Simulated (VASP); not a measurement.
These are PBEsol GGA, VASP's PBE PAW potentials (set 64) (plane waves; VASP) values and carry that method's errors.

A VASP calculation is set up with these files.

### INCAR
```
SYSTEM = Mg3ZnTe4
PREC = Accurate
ENCUT = 400
EDIFF = 1E-7
NELM = 100
ALGO = Normal
LREAL = .FALSE.
LASPH = .TRUE.
ISMEAR = 0
SIGMA = 0.05
GGA = PS
LMAXMIX = 4
LWAVE = .FALSE.
LCHARG = .FALSE.
LORBIT = 11
ICHARG = 11
```

POSCAR:
```
Mg3ZnTe4
1
   -0.0101093830     6.3408085352     6.3607964308
    6.3408085352    -0.0101093830     6.3607964308
    3.1653495761     3.1653495761     0.0000000000
Zn Te Mg
1 4 3
Direct
  0.0001156771   0.0001156771   0.9997686457
  0.1166851648   0.1166851648   0.2666296704
  0.1209523491   0.6379939887   0.2410536621
  0.6379939887   0.1209523491   0.2410536621
  0.6249662468   0.6249662468   0.2500675063
  0.0006956410   0.4992564310   0.0000479280
  0.4992564310   0.0006956410   0.0000479280
  0.4993345014   0.4993345014   0.0013309971
```

File KPOINTS:
```
k-points along high-symmetry lines
8
Line-mode
Reciprocal
  0.000000   0.000000   0.000000 ! GAMMA
 -0.500000  -0.500000   0.000000 ! Y

 -0.500000  -0.500000   0.000000 ! Y
 -0.625000  -0.375000   0.000000 ! C_0

 -0.375000   0.375000   0.000000 ! SIGMA_0
  0.000000   0.000000   0.000000 ! GAMMA

  0.000000   0.000000   0.000000 ! GAMMA
  0.500000   0.500000   0.500000 ! Z

  0.500000   0.500000   0.500000 ! Z
  0.125000   0.875000   0.500000 ! A_0

 -0.125000   0.125000   0.500000 ! E_0
  0.000000   0.000000   0.500000 ! T

  0.000000   0.000000   0.500000 ! T
 -0.500000  -0.500000   0.000000 ! Y

  0.000000   0.000000   0.000000 ! GAMMA
 -0.500000   0.000000   0.000000 ! S

 -0.500000   0.000000   0.000000 ! S
  0.000000   0.500000   0.500000 ! R

  0.000000   0.500000   0.500000 ! R
  0.500000   0.500000   0.500000 ! Z

  0.500000   0.500000   0.500000 ! Z
  0.000000   0.000000   0.500000 ! T
```

POTCAR, in this order: Zn Te Mg (PBE.64 set). Program: vasp_std. Read from the step before: CHGCAR.

The run wrote:

### OUTCAR
```
 ion  position               nearest neighbor table
   1  0.000  0.000  1.000-   3 2.66   4 2.66   2 2.68   2 2.68
   2  0.117  0.117  0.267-   1 2.68   1 2.68   6 2.81   7 2.81
   3  0.121  0.638  0.241-   1 2.66   8 2.78   6 2.78   6 2.78
   4  0.638  0.121  0.241-   1 2.66   8 2.78   7 2.78   7 2.78
   5  0.625  0.625  0.250-   8 2.75   8 2.75   7 2.76   6 2.76
   6  0.001  0.499  0.000-   5 2.76   3 2.78   3 2.78   2 2.81
   7  0.499  0.001  0.000-   5 2.76   4 2.78   4 2.78   2 2.81
   8  0.499  0.499  0.001-   5 2.75   5 2.75   3 2.78   4 2.78
  LATTYP: Found a base centered orthorhombic cell.
 ALAT       =     8.9815542534
 B/A-ratio  =     1.4164132958
 C/A-ratio  =     0.4984082013
 Subroutine PRICEL returns:
 Original cell was already a primitive cell.
 Subroutine GETGRP returns: Found  4 space group operations
The static configuration has the point symmetry C_2v.
The dynamic configuration has the point symmetry C_2v.
 Subroutine INISYM returns: Found  4 space group operations
   k-points           NKPTS =     88   k-points in BZ     NKDIM =     88   number of bands    NBANDS=     26
   number of dos      NEDOS =    301   number of ions     NIONS =      8
   total plane-waves  NPLWV = 108000
   dimension x,y,z NGX =    60 NGY =   60 NGZ =   30
   dimension x,y,z NGXF=   120 NGYF=  120 NGZF=   60
   ions per type =               1   4   3
   PREC   = accura    normal or accurate (medium, high low for compatibility)
   ISTART =      0    job   : 0-new  1-cont  2-samecut
   ICHARG =     11    charge: 1-file 2-atom 10-const
   ISPIN  =      1    spin polarized calculation?
   LNONCOLLINEAR =      F non collinear calculations
   LSORBIT =      F    spin-orbit coupling
   INIWAV =      1    electr: 0-lowe 1-rand  2-diag
   ENCUT  =  400.0 eV  29.40 Ry    5.42 a.u.  14.65 14.65  7.30*2*pi/ulx,y,z
   NELM   =    100;   NELMIN=  2; NELMDL= -5     # of ELM steps
   EDIFF  = 0.1E-06   stopping-criterion for ELM
   LREAL  =      F    real-space projection
   NLSPLINE    = F    spline interpolate recip. space projectors
   LMAXMIX     =    4 max onsite mixed and CHGCAR
   VOSKOWN=      0    Vosko Wilk Nusair interpolation
   EDIFFG = 0.1E-05   stopping-criterion for IOM
...
```

**OSZICAR**
```
       N       E                     dE             d eps       ncg     rms          rms(c)
DAV:   1     0.176232021451E+03    0.17623E+03   -0.13837E+04  4576   0.110E+03
DAV:   2    -0.105084776266E+02   -0.18674E+03   -0.18276E+03  5604   0.216E+02
DAV:   3    -0.252714258912E+02   -0.14763E+02   -0.14685E+02  5330   0.648E+01
DAV:   4    -0.256213112036E+02   -0.34989E+00   -0.34965E+00  6196   0.101E+01
DAV:   5    -0.256284049338E+02   -0.70937E-02   -0.70934E-02  5870   0.137E+00
DAV:   6    -0.256285215930E+02   -0.11666E-03   -0.11666E-03  6232   0.177E-01
DAV:   7    -0.256285254763E+02   -0.38833E-05   -0.38834E-05  5920   0.294E-02
DAV:   8    -0.256285256434E+02   -0.16716E-06   -0.16705E-06  5234   0.542E-03
DAV:   9    -0.256285256532E+02   -0.97407E-08   -0.98908E-08  4508   0.141E-03
   1 F= -.25628526E+02 E0= -.25628526E+02  d E =-.412311E-14
```

### OUTCAR
```
 val. band max:        2.1885923477   @ k =   0.0000   0.0000   0.0000

 cond. band min:       3.7997911643   @ k =   0.0000   0.0000   0.0000



 k-point     1 :       0.0000    0.0000    0.0000
  band No.  band energies     occupation
      1      -8.4924      2.00000
      2      -7.8122      2.00000
      3      -7.7799      2.00000
      4      -7.5300      2.00000
      5      -4.1306      2.00000
      6      -4.0418      2.00000
      7      -4.0387      2.00000
      8      -4.0013      2.00000
      9      -3.9944      2.00000
     10      -1.9925      2.00000
     11      -1.4073      2.00000
     12      -1.2011      2.00000
     13       0.7233      2.00000
     14       0.7263      2.00000
     15       1.6109      2.00000
     16       1.6150      2.00000
     17       1.6500      2.00000
     18       1.6912      2.00000
     19       2.1688      2.00000
     20       2.1720      2.00000
     21       2.1886      2.00000
     22       3.7998      0.00000
     23       4.7421      0.00000
     24       4.9314      0.00000
     25       5.3005      0.00000
     26       5.5307      0.00000

 k-point     2 :      -0.0714   -0.0714    0.0000
  band No.  band energies     occupation
      1      -8.4836      2.00000
      2      -7.8146      2.00000
      3      -7.7806      2.00000
      4      -7.5417      2.00000
      5      -4.1305      2.00000
      6      -4.0430      2.00000
      7      -4.0396      2.00000
      8      -4.0027      2.00000
      9      -3.9944      2.00000
     10      -1.9682      2.00000
     11      -1.3827      2.00000
     12      -1.1734      2.00000
     13       0.7350      2.00000
     14       0.7386      2.00000
     15       1.5517      2.00000
     16       1.5852      2.00000
     17       1.6128      2.00000
     18       1.6900      2.00000
     19       2.0554      2.00000
     20       2.1440      2.00000
     21       2.1647      2.00000
     22       3.9143      0.00000
     23       4.7667      0.00000
...
```

The density is held fixed in this step, so its total energy and stress have no physical meaning. Unless said otherwise, spin-orbit coupling is left out, though it shifts the bands of the heavy elements here.

The structure was generated: Mg3ZnTe4 was put into an ordered model structure (Amm2), which need not be its known phase. It was relaxed first.
